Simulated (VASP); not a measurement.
Consider the following.

```
CELL_PARAMETERS angstrom
      8.75833     0.00000     0.00000
      0.00000     8.75833     0.00000
      0.00000     0.00000     8.75833
ATOMIC_POSITIONS crystal
  Si 0.50000 0.00000 0.00000
  Si 0.75000 0.25000 0.00000
  Si 0.75000 0.00000 0.25000
  Si 0.00000 0.00000 0.00000
  Si 0.25000 0.25000 0.00000
  Si 0.50000 0.50000 0.00000
  Si 0.75000 0.75000 0.00000
  Si 0.25000 0.00000 0.25000
  Si 0.50028 0.25549 0.24733
  Si 0.75262 0.49853 0.24981
  Si 0.50000 0.00000 0.50000
  Si 0.74492 0.25149 0.49526
  Si 0.75000 0.00000 0.75000
  Si 0.00000 0.50000 0.00000
  Si 0.25000 0.75000 0.00000
  Si 0.00000 0.25000 0.25000
  Si 0.25496 0.49570 0.25378
  Si 0.50335 0.75229 0.25007
  Si 0.00000 0.00000 0.50000
  Si 0.24450 0.25101 0.50220
  Si 0.74581 0.74749 0.50173
  Si 0.25000 0.00000 0.75000
  Si 0.50267 0.24790 0.74653
  Si 0.75117 0.49541 0.75555
  Si 0.00000 0.75000 0.25000
  Si 0.00000 0.50000 0.50000
  Si 0.25185 0.74825 0.49740
  Si 0.00000 0.25000 0.75000
  Si 0.25178 0.50104 0.75452
  Si 0.49865 0.74532 0.74511
  Si 0.00000 0.75000 0.75000
  C  0.62500 0.12500 0.12500
  C  0.87500 0.37500 0.12500
  C  0.87500 0.12500 0.37500
  C  0.12500 0.12500 0.12500
  C  0.37500 0.37500 0.12500
  C  0.62500 0.62500 0.12500
  C  0.87500 0.87500 0.12500
  C  0.37500 0.12500 0.37500
  C  0.87500 0.62500 0.37500
  C  0.62500 0.12500 0.62500
  C  0.87500 0.37500 0.62500
  C  0.87500 0.12500 0.87500
  C  0.12500 0.62500 0.12500
  C  0.37500 0.87500 0.12500
  C  0.12500 0.37500 0.37500
  C  0.37400 0.62690 0.36971
  C  0.62500 0.87500 0.37500
  C  0.12500 0.12500 0.62500
  C  0.37341 0.37665 0.62191
  C  0.62331 0.62735 0.62905
  C  0.87500 0.87500 0.62500
  C  0.37500 0.12500 0.87500
  C  0.62500 0.37500 0.87500
  C  0.87500 0.62500 0.87500
  C  0.12500 0.87500 0.37500
  C  0.12500 0.62500 0.62500
  C  0.37500 0.87500 0.62500
  C  0.12500 0.37500 0.87500
  C  0.37500 0.62500 0.87500
  C  0.62500 0.87500 0.87500
  C  0.12500 0.87500 0.87500
```
Cell charge +1.

The numbers are results of PBE GGA, VASP's PBE PAW potentials (set 64) (plane waves; VASP 6.6.1), not measurements. Run with PREC = Normal, LREAL = Auto, ISYM = 0, NELECT = 247.0, EDIFF = 1E-5, 400 eV cut-off, 1×1×1 Γ-centred mesh, Gaussian smearing of 0.050 eV, potentials Si C. Starting moments (MAGMOM): 62*0.0161. The cell's moment is fixed (NUPDOWN = 1).

At this cut-off the stress carries a Pulay error, which pulls relaxed volumes low. The cell is charged, with a uniform compensating background. The supercell is sampled at Γ alone, which is coarse: total energies, pressure and levels can be off, energies of defects by several tenths of an eV.

Q: The ions are relaxed. What does this cell relax into?

A: 
```
CELL_PARAMETERS angstrom
      8.75833     0.00000     0.00000
      0.00000     8.75833     0.00000
      0.00000     0.00000     8.75833
ATOMIC_POSITIONS crystal
  Si 0.49978 0.00005 0.00004
  Si 0.75103 0.24889 0.99838
  Si 0.75099 0.99832 0.24888
  Si 0.00048 0.99937 0.99931
  Si 0.25049 0.24877 0.99958
  Si 0.50011 0.49997 0.99887
  Si 0.75094 0.74955 0.99949
  Si 0.25044 0.99972 0.24875
  Si 0.50019 0.24533 0.24544
  Si 0.75417 0.50042 0.24505
  Si 0.50001 0.99875 0.50002
  Si 0.75393 0.24530 0.50006
  Si 0.75084 0.99963 0.74954
  Si 0.99989 0.49950 0.00018
  Si 0.24964 0.75050 0.00041
  Si 0.00184 0.24923 0.24921
  Si 0.25131 0.49864 0.25177
  Si 0.50065 0.75028 0.25039
  Si 0.99980 0.00024 0.49946
  Si 0.25130 0.25177 0.49877
  Si 0.74809 0.74939 0.49750
  Si 0.24967 0.00039 0.75049
  Si 0.50067 0.25045 0.75023
  Si 0.74813 0.49735 0.74945
  Si 0.00024 0.74973 0.24903
  Si 0.00148 0.49987 0.49989
  Si 0.24981 0.75052 0.50223
  Si 0.00016 0.24903 0.74968
  Si 0.24981 0.50234 0.75056
  Si 0.49601 0.75059 0.75073
  Si 0.99988 0.74994 0.74986
  C  0.62741 0.12448 0.12454
  C  0.87519 0.37282 0.12486
  C  0.87512 0.12483 0.37272
  C  0.12563 0.12446 0.12437
  C  0.37774 0.37551 0.12631
  C  0.62426 0.62291 0.12601
  C  0.87556 0.87419 0.12429
  C  0.37767 0.12622 0.37564
  C  0.87344 0.62220 0.37560
  C  0.62423 0.12608 0.62276
  C  0.87338 0.37556 0.62212
  C  0.87554 0.12431 0.87418
  C  0.12449 0.62496 0.12477
  C  0.37527 0.87590 0.12413
  C  0.12560 0.37431 0.37441
  C  0.36236 0.63932 0.36349
  C  0.62559 0.87494 0.37393
  C  0.12440 0.12470 0.62506
  C  0.36236 0.36368 0.63924
  C  0.63544 0.63829 0.63842
  C  0.87494 0.87505 0.62483
  C  0.37537 0.12414 0.87581
  C  0.62563 0.37388 0.87503
  C  0.87505 0.62492 0.87496
  C  0.12370 0.87635 0.37499
  C  0.12435 0.62548 0.62535
  C  0.37415 0.87616 0.62564
  C  0.12369 0.37501 0.87623
  C  0.37414 0.62557 0.87632
  C  0.62505 0.87588 0.87586
  C  0.12472 0.87491 0.87488
```
Cell charge +1. The cell ends with 1.00 μB, on the first 30 sites 0.00 0.00 0.00 0.00 0.00 0.00 0.00 0.00 0.00 0.01 0.00 0.01 0.00 0.00 0.00 0.00 -0.01 -0.01 0.00 -0.01 0.01 0.00 -0.01 0.01 0.00 0.00 -0.01 0.00 -0.01 0.00 μB.

Q: How much energy does the relaxation gain?

A: The energy (σ→0) changes by -14.5 meV/atom, in 14 ionic steps.

```tsv
step	E(σ→0) (eV)	max force (eV/Å)	pressure (GPa)	volume (Å³)
1	-464.2732	2.220	-4.67	671.84
2	-464.8070	1.706	-4.15	671.84
3	-464.9073	1.115	-4.40	671.84
4	-465.0640	0.474	-4.00	671.84
5	-465.0657	0.448	-3.95	671.84
6	-465.1407	0.242	-3.64	671.84
7	-465.1407	0.245	-3.64	671.84
8	-465.1661	0.132	-3.54	671.84
9	-465.1661	0.132	-3.54	671.84
10	-465.1724	0.054	-3.51	671.84
11	-465.1724	0.057	-3.51	671.84
12	-465.1740	0.044	-3.50	671.84
13	-465.1740	0.040	-3.50	671.84
14	-465.1746	0.023	-3.50	671.84
```

The cell is a supercell with a defect, built from SiC (zinc blende): vac_Si-vac_C, charge +1.
